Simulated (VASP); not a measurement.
A convergence study with VASP on Ir (fcc): one setting is varied, all else stays as given below, so the limit is that of these other settings.

```
CELL_PARAMETERS angstrom
      0.00000     1.92000     1.92000
      1.92000     0.00000     1.92000
      1.92000     1.92000     0.00000
ATOMIC_POSITIONS crystal
  Ir 0.00000 0.00000 0.00000
```

Computed with PBEsol GGA, VASP's PBE PAW potentials (set 64) (plane waves; VASP 6.6.1). The tightest run used: 550 eV cut-off, 22×22×22 Monkhorst-Pack mesh, first-order Methfessel-Paxton smearing of 0.10 eV, potentials Ir.

Q: The settings run are 1×1×1 mesh; 2×2×2 mesh; 3×3×3 mesh; 4×4×4 mesh; 5×5×5 mesh; 6×6×6 mesh; 7×7×7 mesh; 8×8×8 mesh; 9×9×9 mesh; 10×10×10 mesh; 11×11×11 mesh; 12×12×12 mesh; 13×13×13 mesh; 14×14×14 mesh; 15×15×15 mesh; 16×16×16 mesh; 17×17×17 mesh; 18×18×18 mesh; 19×19×19 mesh; 20×20×20 mesh; 21×21×21 mesh; 22×22×22 mesh. From which on does the stress (every component) stay within 0.2 GPa of the tightest run?

A: From 14×14×14 mesh on: it is off by 0.06 there and by no more than 0.2 in any finer run, while 13×13×13 mesh is off by 0.24.
| setting | E (eV/atom) | pressure (GPa) | irreducible k-points | difference judged (GPa) |
|---|---|---|---|---|
| 1×1×1 mesh | -18.6406 | -58.67 | 1 | 56.74 |
| 2×2×2 mesh | -10.4975 | -11.87 | 2 | 9.95 |
| 3×3×3 mesh | -8.5052 | 23.65 | 4 | 25.58 |
| 4×4×4 mesh | -9.7573 | -0.68 | 10 | 1.25 |
| 5×5×5 mesh | -9.5676 | 2.36 | 10 | 4.29 |
| 6×6×6 mesh | -9.8402 | -2.46 | 28 | 0.53 |
| 7×7×7 mesh | -9.8947 | -3.07 | 20 | 1.14 |
| 8×8×8 mesh | -9.8048 | -1.52 | 60 | 0.41 |
| 9×9×9 mesh | -9.8420 | -2.47 | 35 | 0.54 |
| 10×10×10 mesh | -9.8264 | -2.08 | 110 | 0.15 |
| 11×11×11 mesh | -9.7899 | -1.45 | 56 | 0.47 |
| 12×12×12 mesh | -9.8169 | -1.87 | 182 | 0.06 |
| 13×13×13 mesh | -9.8105 | -1.69 | 84 | 0.24 |
| 14×14×14 mesh | -9.8197 | -1.99 | 280 | 0.06 |
| 15×15×15 mesh | -9.8245 | -2.06 | 120 | 0.13 |
| 16×16×16 mesh | -9.8185 | -1.92 | 408 | 0.01 |
| 17×17×17 mesh | -9.8203 | -2.01 | 165 | 0.08 |
| 18×18×18 mesh | -9.8189 | -1.93 | 570 | 0.00 |
| 19×19×19 mesh | -9.8113 | -1.77 | 220 | 0.15 |
| 20×20×20 mesh | -9.8198 | -1.96 | 770 | 0.03 |
| 21×21×21 mesh | -9.8189 | -1.92 | 286 | 0.01 |
| 22×22×22 mesh | -9.8186 | -1.93 | 1012 | 0.00 |

The compound is Ir in the fcc structure. The cell was not relaxed at this level.
